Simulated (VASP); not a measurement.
These are PBE GGA with D3 dispersion (Becke-Johnson damping), VASP's PBE PAW potentials (set 64) (plane waves; VASP) values and carry that method's errors.

A VASP calculation is set up with these files.

**INCAR**
```
ALGO=All
EDIFF=1E-6
ENCUT=520
GGA=PE
ISMEAR=0
ISPIN=2
ISYM=0
IVDW=12
LASPH=T
LCHARG=F
LORBIT=10
LREAL=F
LWAVE=F
MAGMOM=3
NELM=200
NUPDOWN=3
PREC=Normal
SIGMA=0.01
SYSTEM=P atom
```

File KPOINTS:
```
Automatic mesh
0
Gamma
1 1 1
0 0 0
```

File POSCAR:
```
P atom
1
   12.0000000000     0.0000000000     0.0000000000
    0.0000000000    12.5000000000     0.0000000000
    0.0000000000     0.0000000000    13.0000000000
P
1
Direct
  0.0000000000   0.0000000000   0.0000000000
```

POTCAR, in this order: P (PBE.64 set). Program: vasp_gam. Read from the step before: WAVECAR.

Output

File OUTCAR:
```
 ion  position               nearest neighbor table
   1  0.000  0.000  0.000-
 Subroutine IBZKPT returns following result:
 Found      1 irreducible k-points:

 Following reciprocal coordinates:
            Coordinates               Weight
  0.000000  0.000000  0.000000      1.000000
   k-points           NKPTS =      1   k-points in BZ     NKDIM =      1   number of bands    NBANDS=      8
   number of dos      NEDOS =    301   number of ions     NIONS =      1
   total plane-waves  NPLWV = 392000
   dimension x,y,z NGX =    70 NGY =   70 NGZ =   80
   dimension x,y,z NGXF=   140 NGYF=  140 NGZF=  160
   ions per type =               1
   PREC   = normal    normal or accurate (medium, high low for compatibility)
   ISTART =      1    job   : 0-new  1-cont  2-samecut
   ICHARG =      0    charge: 1-file 2-atom 10-const
   ISPIN  =      2    spin polarized calculation?
   LNONCOLLINEAR =      F non collinear calculations
   LSORBIT =      F    spin-orbit coupling
   INIWAV =      1    electr: 0-lowe 1-rand  2-diag
   ENCUT  =  520.0 eV  38.22 Ry    6.18 a.u.  22.31 23.24 24.17*2*pi/ulx,y,z
   NELM   =    200;   NELMIN=  2; NELMDL=  0     # of ELM steps
   EDIFF  = 0.1E-05   stopping-criterion for ELM
   LREAL  =      F    real-space projection
...
```

OSZICAR:
```
       N       E                     dE             d eps       ncg     rms           ort
SDA:   1    -0.188702514021E+01   -0.18870E+01    0.00000E+00     8   0.363E-08   0.000E+00
SDA:   2    -0.188702514047E+01   -0.26043E-09   -0.44827E-09     8   0.768E-09   0.165E-08
   1 F= -.18871606E+01 E0= -.18871606E+01  d E =-.459138E-24  mag=     3.0000
```

**OUTCAR**
```
------------------------ aborting loop because EDIFF is reached ----------------------------------------
 Edisp (eV)   -0.00014
  FORCE on cell =-STRESS in cart. coord.  units (eV):
  Direction    XX          YY          ZZ          XY          YZ          ZX
  --------------------------------------------------------------------------------------
  Total      -0.00422    -0.00438    -0.00427     0.00000    -0.00000    -0.00000
  in kB      -0.00347    -0.00360    -0.00351     0.00000    -0.00000    -0.00000
  external pressure =       -0.00 kB  Pullay stress =        0.00 kB
  volume of cell :     1950.00
      direct lattice vectors                 reciprocal lattice vectors
    12.000000000  0.000000000  0.000000000     0.083333333  0.000000000  0.000000000
     0.000000000 12.500000000  0.000000000     0.000000000  0.080000000  0.000000000
     0.000000000  0.000000000 13.000000000     0.000000000  0.000000000  0.076923077
 POSITION                                       TOTAL-FORCE (eV/Angst)
 -----------------------------------------------------------------------------------
      0.00000      0.00000      0.00000        -0.000000      0.000000     -0.000000
 -----------------------------------------------------------------------------------
    total drift:                               -0.000000      0.000000     -0.000000
  FREE ENERGIE OF THE ION-ELECTRON SYSTEM (eV)
  ---------------------------------------------------
  free  energy   TOTEN  =        -1.8871606315 eV

  energy  without entropy=       -1.8871606315  energy(sigma->0) =       -1.88716063

 total charge

# of ion       s       p       d       tot
------------------------------------------
    1        1.152   1.192   0.000   2.344

 magnetization (x)

# of ion       s       p       d       tot
------------------------------------------
    1        0.020   1.192   0.000   1.212
```
(Selected blocks of OUTCAR.)

The atom is in its quartet ground state, with three unpaired 3p electrons of the same spin.

The cell is a free atom in a box.
